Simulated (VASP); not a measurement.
CdS (zinc blende): the PBEsol gap over mesh and path against the volume, with the cell scaled uniformly; PBEsol's own equilibrium is at 24.724 Å³/atom. VASP (PAW), 400 eV cut-off, 9×9×9 Γ-centred mesh, Gaussian smearing of 0.050 eV, potentials Cd S.  Fit the value as a straight line in ln V.

```
V (Å³/atom)  PBEsol gap over mesh and path (eV)
-----------  ----------------------------------
22.499                                    1.202
23.241                                    1.139
23.983                                    1.076
24.724                                    1.013
25.466                                    0.952
26.208                                    0.891
```

Problem. Fit the rows as the text says and predict the value at 21.757.

Solution. The slope against ln V is -2.04 eV, the volume deformation potential of this gap. The line misses the rows by up to 0.002 and gives 1.273 at 21.757. The run gave 1.266, -0.007 from the line.

Left out are failed runs and those whose mesh is unfit for this quantity.

The compound is CdS in the zinc blende structure, a metastable form; wurtzite is the usual one.
